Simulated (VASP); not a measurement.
```xyz
8
Lattice="5.0126 0.0000 0.0000 0.0000 7.0889 0.0000 0.0000 0.0000 25.2157" Properties=species:S:1:pos:R:3 pbc="T T T"
Ba     0.0000     0.0000     8.8484
Ba     2.5063     3.5444    11.3547
Ba     0.0000     0.0000    13.8610
Ba     2.5063     3.5444    16.3673
Te     2.5063     0.0000    11.3547
Te     0.0000     3.5444     8.8484
Te     2.5063     0.0000    16.3673
Te     0.0000     3.5444    13.8610
```

Calculation: PBE GGA, VASP's PBE PAW potentials (set 64) (plane waves; VASP). Numerical set-up: PREC = Normal, EDIFF = 1E-5, 400 eV cut-off, 4×3×1 Γ-centred mesh, Gaussian smearing of 0.050 eV, potentials Ba_sv Te.

**Question.** The ions are relaxed. Give the cell that the relaxation ends in.

**Answer.** 
```xyz
8
Lattice="5.0126 0.0000 0.0000 0.0000 7.0889 0.0000 0.0000 0.0000 25.2157" Properties=species:S:1:pos:R:3 pbc="T T T"
Ba     0.0000     0.0000     9.0610
Ba     2.5063     3.5444    11.2001
Ba     0.0000     0.0000    14.0156
Ba     2.5063     3.5444    16.1547
Te     2.5063     0.0000    11.3262
Te     0.0000     3.5444     8.8670
Te     2.5063     0.0000    16.3487
Te     0.0000     3.5444    13.8895
```

**Question.** How much energy does the relaxation gain?

**Answer.** The energy (σ→0) changes by -27.4 meV/atom, in 9 ionic steps.

The cell is a thin slab with vacuum, built from BaTe (rock salt): (110) face.
